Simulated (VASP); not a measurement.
# Sb2Se3 (Antimonselite): structure and properties in VASP, part 3 of 6

How well does LDA reproduce what experiment finds for Sb2Se3 (Antimonselite)? The cell is relaxed first, and properties follow on it. The start is a cell from a database of measured crystal structures.

VASP 6.6.1, plane waves and PAW; the level of theory is named at each step.

So far, gap on the k-mesh (eV): step 2 (full relaxation (LDA)) 0.884. The relaxed cell has a, b, c = 11.552, 3.958, 11.195 Å (conventional setting).

## 4. Density, ELF and potential (LDA)

Level of this step: LDA; plane waves and PAW (Sb, Se) (VASP).

A single point on the relaxed cell gives a clean self-consistent state, with density, ELF and potential written out.

INCAR reads:

```
SYSTEM = Sb2Se3
PREC = Accurate
ENCUT = 400
EDIFF = 1E-06
NELM = 100
ISMEAR = 0
SIGMA = 0.05
LREAL = .FALSE.
ALGO = Normal
GGA = CA
NBANDS = 76
LORBIT = 11
LWAVE = .FALSE.
LCHARG = .TRUE.
NCORE = 4
ISIF = 2
LELF = .TRUE.
LVHAR = .TRUE.
```

POSCAR reads:

```
Sb2Se3
1.0
   11.5515125344      0.0000000000      0.0000000000
    0.0000000000      3.9579715631      0.0000000000
    0.0000000000      0.0000000000     11.1951078530
Sb Se
8 12
Direct
    0.5188205655      0.2500000000      0.1714973226
    0.9811794345      0.7500000000      0.6714973226
    0.0188205655      0.2500000000      0.3285026774
    0.4811794345      0.7500000000      0.8285026774
    0.6532748097      0.7500000000      0.4619613604
    0.8467251903      0.2500000000      0.9619613604
    0.1532748097      0.7500000000      0.0380386396
    0.3467251903      0.2500000000      0.5380386396
    0.6296203573      0.7500000000      0.0533504996
    0.8703796427      0.2500000000      0.5533504996
    0.1296203573      0.7500000000      0.4466495004
    0.3703796427      0.2500000000      0.9466495004
    0.7169088604      0.2500000000      0.3018035422
    0.7830911396      0.7500000000      0.8018035422
    0.2169088604      0.2500000000      0.1981964578
    0.2830911396      0.7500000000      0.6981964578
    0.4452285655      0.7500000000      0.3670532708
    0.0547714345      0.2500000000      0.8670532708
    0.9452285655      0.7500000000      0.1329467292
    0.5547714345      0.2500000000      0.6329467292
```

KPOINTS reads:

```
Automatic mesh
0
Gamma
2 6 2
0 0 0
```

Potentials, in the order of the species: Sb and Se (LDA family, release 64).

Launch:

```console
mpirun -np 8 vasp_std
```

Log:

```text
[banner, memory and clock lines left out]
running    8 mpi-ranks, on    1 nodes
 distrk:  each k-point on    8 cores,    1 groups
 distr:  one band on    4 cores,    2 groups

 POSCAR found type information on POSCAR SbSe
 POSCAR found :  2 types and      20 ions
 [... a notice as in an earlier step ...]

 LDA part: xc-table for (Slater(with rela. corr.)+CA(PZ))
 , standard interpolation
 POSCAR, INCAR and KPOINTS ok, starting setup
 FFT: planning ... GRIDC
 FFT: planning ... GRID_SOFT
 FFT: planning ... GRID
 WAVECAR not read
 entering main loop
       N       E                     dE             d eps       ncg     rms          rms(c)
DAV:   1     0.597151439550E+03    0.59715E+03   -0.35531E+04  2432   0.996E+02
[... 1 cycle as in an earlier step ...]
DAV:   3    -0.938976310865E+02   -0.67423E+02   -0.65779E+02  2944   0.702E+01
DAV:   4    -0.955991540581E+02   -0.17015E+01   -0.16797E+01  2992   0.114E+01
DAV:   5    -0.956477813177E+02   -0.48627E-01   -0.48516E-01  3076   0.179E+00    0.130E+01
DAV:   6    -0.934743412971E+02    0.21734E+01   -0.37296E+00  2732   0.513E+00    0.874E+00
DAV:   7    -0.934115263175E+02    0.62815E-01   -0.11968E+00  2856   0.258E+00    0.253E+00
DAV:   8    -0.933857998438E+02    0.25726E-01   -0.69841E-02  2888   0.801E-01    0.108E+00
[... 2 cycles as in an earlier step ...]
DAV:  11    -0.933831231900E+02   -0.54899E-06   -0.17597E-04  3104   0.375E-02    0.431E-02
DAV:  12    -0.933831304038E+02   -0.72138E-05   -0.31720E-05  2944   0.189E-02    0.148E-02
DAV:  13    -0.933831327631E+02   -0.23594E-05   -0.51878E-06  2688   0.806E-03    0.846E-03
DAV:  14    -0.933831325548E+02    0.20836E-06   -0.75674E-07  1548   0.281E-03
   1 F= -.93383133E+02 E0= -.93383133E+02  d E =-.190511E-13
```

Wall time 34 s (8 MPI ranks of Intel Xeon 6975P-C (Granite Rapids), shared host); peak memory 1.4 GiB; 4.2 min of CPU time.

Parts of OUTCAR (step 4):

```text
 Found     16 irreducible k-points:

   NELECT =     112.0000    total number of electrons

 E-fermi :   5.5213

  Total       -0.0138658     -0.0066266     -0.0570741      0.0000000      0.0000000      0.0000000
  in kB       -0.0434026     -0.0207425     -0.1786529      0.0000000      0.0000000      0.0000000
  external PRESSURE =      -0.0809327 kB  Pullay stress =       0.0000000 kB

 POSITION                                       TOTAL-FORCE (eV/Angst)
 -----------------------------------------------------------------------------------
      5.99316      0.98949      1.91993         0.001736      0.000000      0.001107
     11.33411      2.96848      7.51748        -0.001736      0.000000      0.001107
      0.21741      0.98949      3.67762         0.001736      0.000000     -0.001107
      5.55835      2.96848      9.27518        -0.001736      0.000000     -0.001107
      7.54631      2.96848      5.17171        -0.002094      0.000000     -0.000491
      9.78096      0.98949     10.76926         0.002094     -0.000000     -0.000491
      1.77056      2.96848      0.42585        -0.002094     -0.000000      0.000491
      4.00520      0.98949      6.02340         0.002094      0.000000      0.000491
      7.27307      2.96848      0.59726         0.000579     -0.000000      0.005740
     10.05420      0.98949      6.19482        -0.000579     -0.000000      0.005740
      1.49731      2.96848      5.00029         0.000579      0.000000     -0.005740
      4.27845      0.98949     10.59784        -0.000579      0.000000     -0.005740
      8.28138      0.98949      3.37872        -0.002096      0.000000     -0.005122
      9.04589      2.96848      8.97628         0.002096      0.000000     -0.005122
      2.50563      0.98949      2.21883        -0.002096      0.000000      0.005122
      3.27013      2.96848      7.81638         0.002096      0.000000      0.005122
      5.14306      2.96848      4.10920        -0.001225      0.000000     -0.008334
      0.63269      0.98949      9.70675         0.001225     -0.000000     -0.008334
     10.91882      2.96848      1.48835        -0.001225      0.000000      0.008334
      6.40845      0.98949      7.08591         0.001225     -0.000000      0.008334
 -----------------------------------------------------------------------------------
    total drift:                               -0.000000     -0.000000      0.000000

  FREE ENERGIE OF THE ION-ELECTRON SYSTEM (eV)
  ---------------------------------------------------
  free  energy   TOTEN  =       -93.3831325548 eV

  energy  without entropy=      -93.3831325548  energy(sigma->0) =      -93.38313255

[... 17 parts as in an earlier step ...]
```

Numbers from this step:

```
SCF cycles : 14
```

Valence electrons inside each PAW sphere by angular momentum. Sphere charges, by row:

```csv
atom,s (e),p (e),d (e),tot (e)
Sb1,1.306,0.948,0.069,2.323
Sb2,1.306,0.948,0.069,2.323
Sb3,1.306,0.948,0.069,2.323
Sb4,1.306,0.948,0.069,2.323
Sb5,1.3,0.958,0.068,2.326
Sb6,1.3,0.958,0.068,2.326
Sb7,1.3,0.958,0.068,2.326
Sb8,1.3,0.958,0.068,2.326
Se9,1.49,2.29,0.031,3.811
Se10,1.49,2.29,0.031,3.811
Se11,1.49,2.29,0.031,3.811
Se12,1.49,2.29,0.031,3.811
Se13,1.494,2.279,0.033,3.805
Se14,1.494,2.279,0.033,3.805
Se15,1.494,2.279,0.033,3.805
Se16,1.494,2.279,0.033,3.805
Se17,1.49,2.289,0.032,3.811
Se18,1.49,2.289,0.032,3.811
Se19,1.49,2.289,0.032,3.811
Se20,1.49,2.289,0.032,3.811
```

Valence density in the ac plane at fractional y = 0.250, with atoms of Sb and Se within 0.2 Å of it. It is the smooth field of the valence electrons, not physical close to the nuclei.

Values in e/Å³, 13 rows by 16 columns, each cell a mean:
```
 0.49  0.49  0.18  0.08  0.38  0.53  0.37  0.47  0.07  0.03  0.03  0.10  0.32 -0.05  0.23  0.36
 0.44  0.45  0.40  0.07  0.19  0.57  0.58  0.27  0.06  0.02  0.01  0.05  0.19  0.26  0.27  0.51
 0.60  0.59  0.21  0.04  0.04  0.09  0.10  0.09  0.08  0.05  0.02  0.03  0.06  0.07  0.08  0.23
 0.11  0.09  0.04  0.03  0.05  0.05  0.06  0.16  0.46  0.44  0.13  0.03  0.04  0.06  0.06  0.08
 0.06  0.02  0.01  0.04  0.14  0.21  0.21  0.46  0.46  0.46  0.39  0.06  0.13  0.41  0.44  0.20
 0.07  0.02  0.02  0.09  0.29  0.05  0.27  0.44  0.61  0.61  0.25  0.08  0.37  0.55  0.39  0.45
 0.09  0.06  0.05  0.09  0.31  0.19  0.28  0.17  0.12  0.12  0.09  0.07  0.23  0.62  0.67  0.33
 0.26  0.20  0.08  0.05  0.10  0.16  0.13  0.07  0.04  0.06  0.18  0.31  0.20  0.14  0.19  0.28
-0.07  0.27  0.18  0.13  0.08  0.04  0.05  0.07  0.07  0.14  0.57  0.40  0.64  0.18  0.17  0.30
 0.27  0.34  0.55  0.64  0.54  0.12  0.08  0.23  0.28  0.31  0.64  0.51  0.65  0.16  0.11  0.29
 0.10  0.18  0.64  0.17  0.68  0.20  0.17  0.30 -0.06  0.29  0.24  0.24  0.14  0.05  0.05  0.09
 0.04  0.07  0.27  0.48  0.31  0.12  0.16  0.31  0.24  0.24  0.10  0.05  0.06  0.10  0.09  0.06
 0.07  0.08  0.08  0.09  0.17  0.49  0.57  0.28  0.12  0.08  0.06  0.08  0.26  0.29  0.28  0.13
```
Columns run along a (11.6 Å), rows up along c (11.2 Å). Atoms in or near the plane, at fractional coordinates: Sb at (0.52, 0.17), Sb at (0.02, 0.33), Sb at (0.85, 0.96), Sb at (0.35, 0.54), Se at (0.87, 0.55), Se at (0.37, 0.95), Se at (0.72, 0.30), Se at (0.22, 0.20), Se at (0.05, 0.87), Se at (0.55, 0.63).

ELF in the ac plane at fractional y = 0.250, with atoms of Sb and Se within 0.2 Å of it. It is the smooth field of the valence electrons, not physical close to the nuclei.

Ten even steps from '0' (0.01) to '9' (0.94), each cell a mean:
```
567641004898678851000002799888765
888884115998568741000002588888878
866886204899887631000000257776678
867897201467765310000000013333468
899985100012221100000000001110147
677752000000000124443100000000013
122210000000001468888510000000001
000000000111113688889840012454321
100000002355546786579851047888753
200000025788777887789730279987875
300000148998887777887510289965787
200000149999886434553100168988986
211100027999975200110000025789874
654210003677642000001234321245555
887521000112110000013678764112589
888632222100000000025887888513799
888755677630001222236875699723899
987778899973014787667888899721589
654688768985148999877788997400135
112478668984169998876445542000001
000368888852148998874210000000000
000135665311235787653100013442100
000011221136776443321000279987420
122110002589998731000001699998742
```
Columns run along a (11.6 Å), rows up along c (11.2 Å). Atoms in or near the plane, at fractional coordinates: Sb at (0.52, 0.17), Sb at (0.02, 0.33), Sb at (0.85, 0.96), Sb at (0.35, 0.54), Se at (0.87, 0.55), Se at (0.37, 0.95), Se at (0.72, 0.30), Se at (0.22, 0.20), Se at (0.05, 0.87), Se at (0.55, 0.63).

Electrostatic potential energy in the ac plane at fractional y = 0.250, with atoms of Sb and Se within 0.2 Å of it. With pseudopotentials it is smooth inside the atoms' cores, unlike the true potential.

Ten even steps from '0' (-77 eV) to '9' (5 eV), each cell a mean:
```
999999999853435899999999961000489
654689999853435899999999972001588
334379999985457999999999987546887
334379999999999999999999999999997
755699999999999999999999999999999
999999999999999999999999999999999
999999999999999998789999999999999
999999999999999974336999999999999
999999999988889853534899999877899
999999999731258863335999998433489
999999998300016887778999997344369
999999998400027999999999998433489
999999999853468999999999999877899
888999999998899999999999999999998
224899999999999999999987789999974
000599999999999999999843358999850
001699999999999999999634437999850
335898546899999877789743348999985
889984343589998510158987789999999
999984343589997200028999999999999
999997545899998300048999999999999
999999999999999854689999999999999
999999999999999999999999998778999
999999999986568999999999984112689
```
Columns run along a (11.6 Å; values clipped at the 3rd and 97th percentile), rows up along c (11.2 Å). Atoms in or near the plane, at fractional coordinates: Sb at (0.52, 0.17), Sb at (0.02, 0.33), Sb at (0.85, 0.96), Sb at (0.35, 0.54), Se at (0.87, 0.55), Se at (0.37, 0.95), Se at (0.72, 0.30), Se at (0.22, 0.20), Se at (0.05, 0.87), Se at (0.55, 0.63).

In this run the pressure is -0.01 GPa, small enough to go on.

(Part 3 of 6 ends here.)

[Lines on the potential files, build, host, timing and source positions are cut from VASP's logs without a mark.]

[Logs are printed without paths, hosts, clocks, repeated set-up lines and the standing remarks that a program may print on its own settings, such as how far it seeks lower states.]

[Hosts, paths, dates, database ids (printed as entryN), source tags and the programs' standing remarks are cut or masked in the printed files.]

[A measured line is paired with the nearest computed mode of its activity, which favours agreement.]

[In band tables of VASP the shares of atoms and orbitals are scaled to a sum of 1 inside the atoms' spheres.]
